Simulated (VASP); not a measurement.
These are r2SCAN meta-GGA, VASP's PBE PAW potentials (set 64) (plane waves; VASP) values and carry that method's errors.

VASP ran on this input.

**KPOINTS**
```
Automatic mesh
0
Gamma
7 7 10
0 0 0
```

**POSCAR**
```
IrO2
1
    4.5060079552     0.0000000000     0.0000000000
    0.0000000000     4.5060079552     0.0000000000
    0.0000000000     0.0000000000     3.1780130906
Ir O
2 4
Direct
  0.0000000000   0.0000000000   0.0000000000
  0.5000000000   0.5000000000   0.5000000000
  0.3086346713   0.3086346713   0.0000000000
  0.8086346713   0.1913653287   0.5000000000
  0.1913653287   0.8086346713   0.5000000000
  0.6913653287   0.6913653287   0.0000000000
```

INCAR:
```
! general
SYSTEM   =  IrO2
PREC     =  Accurate
ENCUT    =  520
LREAL    =  .FALSE.
LASPH    =  .TRUE.

! electronic loop
EDIFF    =  1E-7
NELM     =  100
ALGO     =  Normal
LMAXMIX  =  6
LMIXTAU  =  .TRUE.

! smearing
ISMEAR   =  1
SIGMA    =  0.1

! functional
METAGGA  =  R2SCAN

! ions
IBRION   =  2
NSW      =  30
ISIF     =  4
EDIFFG   =  -0.01

! output
LWAVE    =  .FALSE.
LCHARG   =  .FALSE.
```

POTCAR, in this order: Ir O (PBE.64 set). Program: vasp_std.

The resulting files:

File OSZICAR:
```
       N       E                     dE             d eps       ncg     rms          rms(c)
DAV:   1     0.382329467446E+03    0.38233E+03   -0.22092E+04  3000   0.171E+03
DAV:   2    -0.935974514444E+02   -0.47593E+03   -0.46638E+03  3062   0.487E+02
DAV:   3    -0.152994262642E+03   -0.59397E+02   -0.58032E+02  4425   0.165E+02
DAV:   4    -0.155235672534E+03   -0.22414E+01   -0.22239E+01  3742   0.314E+01
DAV:   5    -0.155293034423E+03   -0.57362E-01   -0.57305E-01  3937   0.535E+00    0.513E+01
DAV:   6    -0.136157846817E+03    0.19135E+02   -0.44579E+01  4537   0.623E+01    0.256E+01
DAV:   7    -0.133688189975E+03    0.24697E+01   -0.45278E+00  4578   0.228E+01    0.144E+01
DAV:   8    -0.135012415575E+03   -0.13242E+01   -0.96113E-01  3206   0.842E+00    0.235E+00
DAV:   9    -0.133940115710E+03    0.10723E+01   -0.63718E-01  3122   0.766E+00    0.307E-01
DAV:  10    -0.134107736285E+03   -0.16762E+00   -0.93402E-02  3734   0.308E+00    0.289E-01
DAV:  11    -0.134109850761E+03   -0.21145E-02   -0.21655E-03  4054   0.443E-01    0.160E-01
DAV:  12    -0.134109466898E+03    0.38386E-03   -0.23324E-03  3384   0.540E-01    0.683E-02
DAV:  13    -0.134111151121E+03   -0.16842E-02   -0.58702E-04  3382   0.231E-01    0.243E-02
DAV:  14    -0.134111451234E+03   -0.30011E-03   -0.44268E-04  3238   0.231E-01    0.284E-02
DAV:  15    -0.134111578437E+03   -0.12720E-03   -0.77786E-05  3253   0.955E-02    0.670E-03
DAV:  16    -0.134111578660E+03   -0.22308E-06   -0.40463E-06  3880   0.236E-02    0.310E-03
DAV:  17    -0.134111583400E+03   -0.47396E-05   -0.34683E-06  3250   0.192E-02    0.174E-03
DAV:  18    -0.134111583717E+03   -0.31696E-06   -0.35513E-07  2829   0.659E-03    0.524E-04
DAV:  19    -0.134111583816E+03   -0.99158E-07   -0.49667E-08  1738   0.230E-03
   1 F= -.13411158E+03 E0= -.13411176E+03  d E =-.134112E+03
       N       E                     dE             d eps       ncg     rms          rms(c)
DAV:   1    -0.134111669443E+03   -0.85726E-04   -0.24957E-02  3038   0.125E+00    0.127E-01
DAV:   2    -0.134111598869E+03    0.70573E-04   -0.84866E-04  4016   0.266E-01    0.773E-02
DAV:   3    -0.134111572824E+03    0.26046E-04   -0.93056E-05  3871   0.880E-02    0.268E-02
DAV:   4    -0.134111569686E+03    0.31376E-05   -0.27390E-05  3822   0.518E-02    0.861E-03
DAV:   5    -0.134111575555E+03   -0.58684E-05   -0.10664E-05  3192   0.352E-02    0.331E-03
DAV:   6    -0.134111575640E+03   -0.84963E-07   -0.20079E-06  3217   0.175E-02    0.148E-03
DAV:   7    -0.134111576170E+03   -0.53021E-06   -0.11836E-06  3203   0.125E-02    0.904E-04
DAV:   8    -0.134111576454E+03   -0.28470E-06   -0.19569E-07  1960   0.552E-03    0.621E-04
DAV:   9    -0.134111576467E+03   -0.12834E-07   -0.18967E-08  1645   0.147E-03
   2 F= -.13411158E+03 E0= -.13411179E+03  d E =0.734881E-05
       N       E                     dE             d eps       ncg     rms          rms(c)
DAV:   1    -0.134111647296E+03   -0.70841E-04   -0.67622E-03  3009   0.650E-01    0.663E-02
DAV:   2    -0.134111627786E+03    0.19509E-04   -0.23004E-04  4014   0.138E-01    0.403E-02
DAV:   3    -0.134111620474E+03    0.73126E-05   -0.25101E-05  3868   0.457E-02    0.139E-02
DAV:   4    -0.134111619496E+03    0.97740E-06   -0.73220E-06  3804   0.268E-02    0.444E-03
DAV:   5    -0.134111621075E+03   -0.15786E-05   -0.29328E-06  3162   0.185E-02    0.171E-03
DAV:   6    -0.134111621112E+03   -0.37203E-07   -0.55915E-07  3113   0.927E-03
   3 F= -.13411162E+03 E0= -.13411182E+03  d E =-.372958E-04
```

### OUTCAR
```
------------------------ aborting loop because EDIFF is reached ----------------------------------------
  FORCE on cell =-STRESS in cart. coord.  units (eV):
  Direction    XX          YY          ZZ          XY          YZ          ZX
  --------------------------------------------------------------------------------------
  Total        0.0516396      0.0516396      0.0372714     -0.0000000      0.0000000      0.0000000
  in kB        1.2821950      1.2821950      0.9254368     -0.0000000      0.0000000      0.0000000
  external PRESSURE =       1.1632756 kB  Pullay stress =       0.0000000 kB
  volume of cell :       64.53
      direct lattice vectors                 reciprocal lattice vectors
     4.506914483  0.000000000  0.000000000     0.221881290  0.000000000  0.000000000
     0.000000000  4.506914483  0.000000000    -0.000000000  0.221881290  0.000000000
     0.000000000  0.000000000  3.176734757     0.000000000  0.000000000  0.314788636
 POSITION                                       TOTAL-FORCE (eV/Angst)
 -----------------------------------------------------------------------------------
      0.00000      0.00000      0.00000         0.000000      0.000000     -0.000000
      2.25346      2.25346      1.58837         0.000000      0.000000     -0.000000
      1.39117      1.39117      0.00000        -0.005216     -0.005216      0.000000
      3.64463      0.86228      1.58837        -0.005216      0.005216     -0.000000
      0.86228      3.64463      1.58837         0.005216     -0.005216     -0.000000
      3.11574      3.11574      0.00000         0.005216      0.005216     -0.000000
 -----------------------------------------------------------------------------------
    total drift:                                0.000000     -0.000000     -0.000000
  FREE ENERGIE OF THE ION-ELECTRON SYSTEM (eV)
  ---------------------------------------------------
  free  energy   TOTEN  =      -134.1116211120 eV

  energy  without entropy=     -134.1122067851  energy(sigma->0) =     -134.11181634

 reached required accuracy - stopping structural energy minimisation
```
(Selected blocks of OUTCAR.)

File CONTCAR:
```
IrO2
   1.00000000000000
     4.5069144834926158    0.0000000000000000    0.0000000000000000
     0.0000000000000000    4.5069144834926158    0.0000000000000000
     0.0000000000000000    0.0000000000000000    3.1767347574738425
  Ir              O
     2     4
Direct
     0.0000000000000000    0.0000000000000000    0.0000000000000000
     0.5000000000000000    0.5000000000000000    0.5000000000000000
     0.3086757029182832    0.3086757029182832    0.0000000000000000
     0.8086757029182832    0.1913242970817168    0.5000000000000000
     0.1913242970817168    0.8086757029182832    0.5000000000000000
     0.6913242970817168    0.6913242970817168    0.0000000000000000
```

### OUTCAR
```
 val. band max:        5.7046866717   @ k =   0.4286   0.0000   0.1000

 cond. band min:       5.7163239459   @ k =   0.4286   0.4286   0.1000


 Fermi energy:         5.7132321820

 k-point     1 :       0.0000    0.0000    0.0000
  band No.  band energies     occupation
      1     -16.4639      2.00000
      2     -15.3072      2.00000
      3     -14.2518      2.00000
      4     -14.2518      2.00000
      5      -4.1990      2.00000
      6      -3.9763      2.00000
      7      -2.3207      2.00000
      8      -2.3207      2.00000
      9      -2.2819      2.00000
     10       0.5133      2.00000
     11       0.7878      2.00000
     12       0.7878      2.00000
     13       2.1302      2.00000
     14       2.7850      2.00000
     15       2.7850      2.00000
     16       3.0589      2.00000
     17       3.2585      2.00000
     18       3.2585      2.00000
     19       3.3357      2.00000
     20       3.3484      2.00000
     21       3.5056      2.00000
     22       6.6994     -0.00000
     23       6.9627     -0.00000
     24      10.2243      0.00000
     25      10.2243      0.00000

 k-point     2 :       0.1429    0.0000    0.0000
  band No.  band energies     occupation
      1     -16.3854      2.00000
      2     -15.2957      2.00000
      3     -14.3520      2.00000
      4     -14.2984      2.00000
      5      -3.9941      2.00000
      6      -3.8176      2.00000
      7      -2.3020      2.00000
      8      -2.2915      2.00000
      9      -2.1418      2.00000
     10       0.4307      2.00000
     11       0.4430      2.00000
     12       0.5387      2.00000
     13       1.7335      2.00000
     14       2.1241      2.00000
     15       2.4907      2.00000
     16       3.2541      2.00000
     17       3.3209      2.00000
     18       3.4501      2.00000
     19       3.6352      2.00000
     20       3.7609      2.00000
     21       3.7757      2.00000
     22       6.7908     -0.00000
     23       7.0770     -0.00000
...
```

Unless said otherwise, spin-orbit coupling is left out, though it shifts the bands of the heavy elements here.

The compound is IrO2 in the rutile structure. This run relaxes it. Symmetry was kept, so distortions that lower it aren't found.
